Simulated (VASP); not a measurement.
Energy against volume of ZrN (rock salt). The numbers are results of PBE GGA with D4 dispersion, VASP's PBE PAW potentials (set 64) (plane waves; VASP 6.6.1), not measurements. Numerical set-up: 520 eV cut-off, 14×14×14 Γ-centred mesh, first-order Methfessel-Paxton smearing of 0.10 eV, potentials Zr_sv N.

```tsv
V (Å³/atom)	E (eV/atom)
11.199	-10.42578
11.557	-10.45571
11.914	-10.46537
12.272	-10.45776
```

**Question.** Fit these four points and predict the energy of the run at 12.629 Å³/atom.

**Answer.** A cubic in V^(−2/3), the third-order Birch-Murnaghan form, passes through the four points with V0 = 11.93 Å³/atom and B0 = 256 GPa, and gives -10.4354 eV/atom there. The run gave -10.4354 eV/atom, +0.0 meV/atom from the fit; all five points give B0 = 256 GPa.

The compound is ZrN in the rock salt structure. It was relaxed first.
